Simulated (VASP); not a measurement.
Level of theory: PBE GGA, VASP's PBE PAW potentials (set 64) (plane waves; VASP).

The input files of a VASP run:

**KPOINTS**
```
Regular mesh
0
gamma
 10 10 4
```

**INCAR**
```
! general
SYSTEM  = HgS
PREC    = Accurate
ENCUT   = 400   ! plane-wave cut-off (eV)
LREAL   = .FALSE.
LASPH   = .TRUE.   ! aspherical one-centre terms
NBANDS  = 96

! electronic loop
EDIFF   = 1E-7   ! SCF stop (eV)
NELM    = 100   ! most electronic steps
ALGO    = Normal   ! blocked Davidson
LMAXMIX = 6   ! l cut-off of mixed one-centre charges

! smearing
ISMEAR  = 0   ! Gaussian
SIGMA   = 0.01   ! width (eV)

! functional
GGA     = PE   ! PBE

! output
LWAVE   = .FALSE.
LCHARG  = .FALSE.
NEDOS   = 1001   ! DOS grid

! other
LOPTICS = .TRUE.
CSHIFT  = 0.1
```

File POSCAR:
```
HgS
1
    2.2273050165    -3.8578050848     0.0000000000
    2.2273050165     3.8578050848     0.0000000000
    0.0000000000     0.0000000000     9.7441541055
Hg S
3 3
Direct
  0.7624364452   0.0000000000   0.6666670000
  0.0000000000   0.7624364452   0.3333330000
  0.2375635549   0.2375635549   0.0000000000
  0.4517561739   0.0000000000   0.1666670000
  0.0000000000   0.4517561739   0.8333330000
  0.5482438261   0.5482438261   0.5000000000
```

POTCAR, in this order: Hg S (PBE.64 set). Program: vasp_std.

What VASP printed:

OSZICAR:
```
       N       E                     dE             d eps       ncg     rms          rms(c)
DAV:   1     0.396768574010E+03    0.39677E+03   -0.17824E+04  9608   0.412E+02
DAV:   2     0.728051118207E+01   -0.38949E+03   -0.33074E+03 11008   0.142E+02
DAV:   3    -0.154321785626E+02   -0.22713E+02   -0.22408E+02 11280   0.384E+01
DAV:   4    -0.155672636764E+02   -0.13509E+00   -0.13503E+00 10968   0.303E+00
DAV:   5    -0.155680477636E+02   -0.78409E-03   -0.78407E-03 11072   0.212E-01    0.158E+01
DAV:   6    -0.137432953094E+02    0.18248E+01   -0.83981E-01 12704   0.687E+00    0.117E+01
DAV:   7    -0.136894954486E+02    0.53800E-01   -0.44531E-01 10928   0.137E+00    0.536E+00
DAV:   8    -0.136795293517E+02    0.99661E-02   -0.41751E-02 10912   0.772E-01    0.624E-01
DAV:   9    -0.136792199874E+02    0.30936E-03   -0.32291E-03 11056   0.246E-01    0.192E-01
DAV:  10    -0.136793807253E+02   -0.16074E-03   -0.44386E-04 10848   0.676E-02    0.987E-02
DAV:  11    -0.136794760382E+02   -0.95313E-04   -0.15606E-04 10688   0.316E-02    0.315E-02
DAV:  12    -0.136794747745E+02    0.12637E-05   -0.39866E-06 11032   0.523E-03    0.160E-02
DAV:  13    -0.136794765052E+02   -0.17306E-05   -0.18928E-06 10560   0.308E-03    0.416E-03
DAV:  14    -0.136794764341E+02    0.71087E-07   -0.11714E-07 11152   0.756E-04
   1 F= -.13679476E+02 E0= -.13679476E+02  d E =-.669038E-12
 imaginary and real dielectric function
```

OUTCAR:
```
------------------------ aborting loop because EDIFF is reached ----------------------------------------
  FORCE on cell =-STRESS in cart. coord.  units (eV):
  Direction    XX          YY          ZZ          XY          YZ          ZX
  --------------------------------------------------------------------------------------
  Total       -0.0258736     -0.0258736     -0.0252101      0.0000000     -0.0000000      0.0000000
  in kB       -0.2475555     -0.2475555     -0.2412076      0.0000000     -0.0000000      0.0000000
  external PRESSURE =      -0.2454395 kB  Pullay stress =       0.0000000 kB
  volume of cell :      167.45
      direct lattice vectors                 reciprocal lattice vectors
     2.227305016 -3.857805085  0.000000000     0.224486541 -0.129607378  0.000000000
     2.227305016  3.857805085  0.000000000     0.224486541  0.129607378  0.000000000
     0.000000000  0.000000000  9.744154105     0.000000000  0.000000000  0.102625635
  FREE ENERGIE OF THE ION-ELECTRON SYSTEM (eV)
  ---------------------------------------------------
  free  energy   TOTEN  =       -13.6794764341 eV

  energy  without entropy=      -13.6794764341  energy(sigma->0) =      -13.67947643

 plasma frequency squared (from intraband transitions) (eV^2)
  --------------------------------------------------------------------------------------
       0.000      -0.000       0.000
       0.000       0.000       0.000
       0.000       0.000       0.000

 plasma frequency squared (from interband transitions, int dw w eps(2)(w)) (eV^2)
  --------------------------------------------------------------------------------------
     324.221       0.000      -0.000       0.000      -0.000      -0.000
       0.000       0.000     324.221       0.000      -0.000      -0.000
      -0.000       0.000      -0.000       0.000     323.254       0.000
```
(Selected blocks of OUTCAR.)

The dielectric response may not be converged in the k-mesh; for small gaps it tends to come out too large. Without a dispersion term in the relaxation, distances and binding between the weakly bound layers, chains or molecules are unreliable, and so is what depends on them.

The compound is HgS in the cinnabar structure. It was relaxed first, which changed the volume by +19 %.
